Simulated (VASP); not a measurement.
# DyTe (Fm-3m) in VASP: single point with PBE

Aim: the single point of DyTe with PBE.

Everything below comes from runs of VASP 6.6.1. Logs are shortened: lines on timing, memory, paths and dates and some standing lists are left out, and cuts for length are marked.

### 1 Starting point

Symmetry: Fm-3m, No. 225, cubic system. Conventional cell: a = 6.092 Å, b = 6.092 Å, c = 6.092 Å, α = 90.00°, β = 90.00°, γ = 90.00°. Dy (site symmetry m-3m) has 6 Te at 3.05 Å as nearest neighbours. Te (site symmetry m-3m) is surrounded by 6 Dy at 3.05 Å.

The cell comes from a database or a generator and needn't be the stable form of this composition.

### 2 Single point, PBE, collinear spin, typed start

File INCAR:

```
SYSTEM = DyTe
PREC = Accurate
ENCUT = 520
EDIFF = 1E-6
ISMEAR = 0
SIGMA = 0.05
LREAL = .FALSE.
LASPH = .TRUE.
NELM = 150
ALGO = Normal
ISIF = 2
LWAVE = .FALSE.
LCHARG = .FALSE.
ISPIN = 2
MAGMOM = 5 0
LORBIT = 11
LMAXMIX = 6
GGA = PE
NBANDS = 24
```

File KPOINTS:

```
Automatic mesh
0
G
  6 6 6
  0 0 0
```

File POSCAR:

```
DyTe
1.0
    0.0000000000      3.0459985149      3.0459985149
    3.0459985149      0.0000000000      3.0459985149
    3.0459985149      3.0459985149      0.0000000000
Dy Te
1 1
Direct
    0.5000000000      0.5000000000      0.5000000000
    0.0000000000      0.0000000000      0.0000000000
```

Potentials or basis: VASP PAW PBE potentials, release 64 (Dy, Te).

Command:

```
$ cat potpaw_PBE.64/Dy/POTCAR potpaw_PBE.64/Te/POTCAR > POTCAR
$ mpirun -np 1 vasp_std > vasp.out
```

OUTCAR:

```text
SYSTEM = DyTe
   PREC = Accurate
   ENCUT = 520
   EDIFF = 1E-6
   ISMEAR = 0
   LREAL = .FALSE.
   LASPH = .TRUE.
   NELM = 150
   ISIF = 2
   ISPIN = 2
   LORBIT = 11
   GGA = PE

 ion  position               nearest neighbor table
   1  0.500  0.500  0.500-   2 3.05   2 3.05   2 3.05   2 3.05   2 3.05   2 3.05
   2  0.000  0.000  0.000-   1 3.05   1 3.05   1 3.05   1 3.05   1 3.05   1 3.05

  LATTYP: Found a face centered cubic cell.
 ALAT       =     6.0919970298

  Lattice vectors:

 A1 = (   0.0000000000,   3.0459985149,   3.0459985149)
 A2 = (   3.0459985149,   0.0000000000,   3.0459985149)
 A3 = (   3.0459985149,   3.0459985149,   0.0000000000)

Analysis of symmetry for initial positions (statically):
=====================================================================
 Subroutine PRICEL returns:
 Original cell was already a primitive cell.

 Routine SETGRP: Setting up the symmetry group for a
 face centered cubic supercell.

 Subroutine GETGRP returns: Found 48 space group operations
 (whereof 48 operations were pure point group operations)
 out of a pool of 48 trial point group operations.

The static configuration has the point symmetry O_h .

Analysis of symmetry for dynamics (positions and initial velocities):
=====================================================================
 Subroutine PRICEL returns:
 Original cell was already a primitive cell.

 Routine SETGRP: Setting up the symmetry group for a
 face centered cubic supercell.

 Subroutine GETGRP returns: Found 48 space group operations
 (whereof 48 operations were pure point group operations)
 out of a pool of 48 trial point group operations.

The dynamic configuration has the point symmetry O_h .

Analysis of structural, dynamic, and magnetic symmetry:
=====================================================================
 Subroutine PRICEL returns:
 Original cell was already a primitive cell.

 Routine SETGRP: Setting up the symmetry group for a
 face centered cubic supercell.

 Subroutine GETGRP returns: Found 48 space group operations
 (whereof 48 operations were pure point group operations)
 out of a pool of 48 trial point group operations.

The overall configuration has the point symmetry O_h .

 Subroutine INISYM returns: Found 48 space group operations
 (whereof 48 operations are pure point group operations),
[... 106 lines left out ...]
     AMIX     =   0.40;   BMIX     =  1.00
     AMIX_MAG =   1.60;   BMIX_MAG =  1.00
  volume/ion in A,a.u.               =      28.26       190.72
  Fermi-wavevector in a.u.,A,eV,Ry     =   1.263745  2.388133 21.729218  1.597052
  Thomas-Fermi vector in A             =   2.397086
   LORBIT       =     11    0 simple, 1 ext, 2 COOP (PROOUT), +10 PAW based schemes
   GGA     = PE    functional components
   LHFCALC =     F    Hartree Fock is set to
   AEXX    =    0.0000 exact exchange contribution
   IVDW    =     0    specifies the selected vdW correction
   LEPSILON=     F    determine dielectric tensor
   LRPA    =     F    only Hartree local field effects (RPA)
 spin polarized calculation
 Gauss-broadening in eV      SIGMA  =   0.05
  energy-cutoff  :      520.00
  volume of cell :       56.52
 maximum number of plane-waves:      1536
   NGX = 17   NGY = 17   NGZ = 17

 number of electron      26.0000006 magnetization       4.3622828

 Free energy of the ion-electron system (eV)
  ---------------------------------------------------
  ext. energy  EPLUGINS =         0.00000000
  ---------------------------------------------------
  free energy    TOTEN  =       -14.02775785 eV

  energy without entropy =      -14.01651556  energy(sigma->0) =      -14.02213670

 E-fermi :   6.4155     XC(G=0): -10.1883

 val. band max:        6.4042482632   @ k =   0.5000   0.3333   0.0000
 cond. band min:       6.4302615437   @ k =   0.5000   0.5000   0.0000
 fundamental gap:      0.0260132805
 Fermi energy:         6.4154693278

 spin component 1

 k-point     1 :       0.0000    0.0000    0.0000
  band No.  band energies     occupation
      1     -40.7194      1.00000
      2     -16.6841      1.00000
      3     -16.6841      1.00000
      4     -16.6841      1.00000
      5      -6.5837      1.00000
      6       2.8980      1.00000
[... 421 lines left out ...]
     23      15.0401      0.00000
     24      15.5271      0.00000
 Fermi energy:         6.4154693278

 spin component 2

 k-point     1 :       0.0000    0.0000    0.0000
  band No.  band energies     occupation
      1     -38.7465      1.00000
      2     -15.2965      1.00000
      3     -15.2965      1.00000
      4     -15.2965      1.00000
      5      -6.5796      1.00000
      6       4.3308      1.00000
[... 421 lines left out ...]
     23      15.3526      0.00000
     24      15.8390      0.00000

------------------------ aborting loop because EDIFF is reached ----------------------------------------

  FORCE on cell =-STRESS in cart. coord.  units (eV):
  Direction    XX          YY          ZZ          XY          YZ          ZX
  --------------------------------------------------------------------------------------
  -------------------------------------------------------------------------------------
  Total        2.0431076      2.0431076      2.0431076     -0.0000000      0.0000000     -0.0000000
  in kB       57.9138925     57.9138925     57.9138925     -0.0000000      0.0000000     -0.0000000
  external PRESSURE =      57.9138925 kB  Pullay stress =       0.0000000 kB

 VOLUME and BASIS-vectors are now :
 -----------------------------------------------------------------------------
  energy-cutoff  :      520.00
  volume of cell :       56.52
      direct lattice vectors                 reciprocal lattice vectors
     0.000000000  3.045998515  3.045998515    -0.164149785  0.164149785  0.164149785
     3.045998515  0.000000000  3.045998515     0.164149785 -0.164149785  0.164149785
     3.045998515  3.045998515  0.000000000     0.164149785  0.164149785 -0.164149785

 POSITION                                       TOTAL-FORCE (eV/Angst)
 -----------------------------------------------------------------------------------
      3.04600      3.04600      3.04600         0.000000      0.000000      0.000000
      0.00000      0.00000      0.00000        -0.000000     -0.000000      0.000000
 -----------------------------------------------------------------------------------
    total drift:                               -0.000000     -0.000000      0.000000

  FREE ENERGIE OF THE ION-ELECTRON SYSTEM (eV)
  ---------------------------------------------------
  free  energy   TOTEN  =       -14.0277578460 eV

  energy  without entropy=      -14.0165155568  energy(sigma->0) =      -14.02213670

 total charge

# of ion       s       p       d       f       tot
--------------------------------------------------
    1        2.070   5.867   0.483   9.442  17.862
    2        1.337   2.180   0.036   0.000   3.553
--------------------------------------------------
tot          3.407   8.046   0.519   9.442  21.415

 magnetization (x)

# of ion       s       p       d       f       tot
--------------------------------------------------
    1        0.002  -0.060   0.010   4.381   4.333
    2       -0.002  -0.014  -0.004   0.000  -0.020
--------------------------------------------------
tot          0.000  -0.074   0.006   4.381   4.313
```

OSZICAR:

```text
N       E                     dE             d eps       ncg     rms          rms(c)
DAV:   1     0.146019410510E+03    0.14602E+03   -0.87820E+03  2240   0.497E+03
DAV:   2     0.930521207011E+01   -0.13671E+03   -0.12613E+03  2208   0.505E+02
[... 11 lines left out ...]
DAV:  14    -0.140277773510E+02   -0.18341E-03   -0.35950E-04  2816   0.285E-01    0.152E-01
DAV:  15    -0.140277352615E+02    0.42090E-04   -0.31139E-04  2552   0.383E-01    0.930E-02
DAV:  16    -0.140277829658E+02   -0.47704E-04   -0.20844E-04  2344   0.327E-01    0.101E-01
DAV:  17    -0.140277810102E+02    0.19556E-05   -0.22792E-05  2760   0.749E-02    0.734E-02
DAV:  18    -0.140277626779E+02    0.18332E-04   -0.47098E-05  2168   0.179E-01    0.330E-02
DAV:  19    -0.140277580380E+02    0.46399E-05   -0.19633E-05  2208   0.924E-02    0.137E-02
DAV:  20    -0.140277578460E+02    0.19203E-06   -0.11820E-06  1232   0.237E-02
   1 F= -.14027758E+02 E0= -.14022137E+02  d E =-.112423E-01  mag=     4.3628
```

It took 1.7 min on 1 thread of Intel Xeon Platinum 8259CL at 2.50GHz (Skylake/Cascade Lake), shared host; peak memory 0.23 GiB.

What came out:

```
Free energy                                           : -14.0278 eV
Pressure                                              : 5.8 GPa
Band gap on the k mesh                                : none (metal or under the smearing width)
Net moment                                            : 4.36 μB per cell
Site moments                                          : Dy +4.33; Te -0.02 μB
Valence electrons inside the program's atomic spheres : Dy 17.86; Te 3.55
```

Caveat: the magnetic or orbital state may not be the lowest; spin-orbit coupling is left out, which moves the levels of the heavy elements; without U or exact exchange the f levels are misplaced, which can shift volumes. The state reached can hang on the start; a lower one may exist.
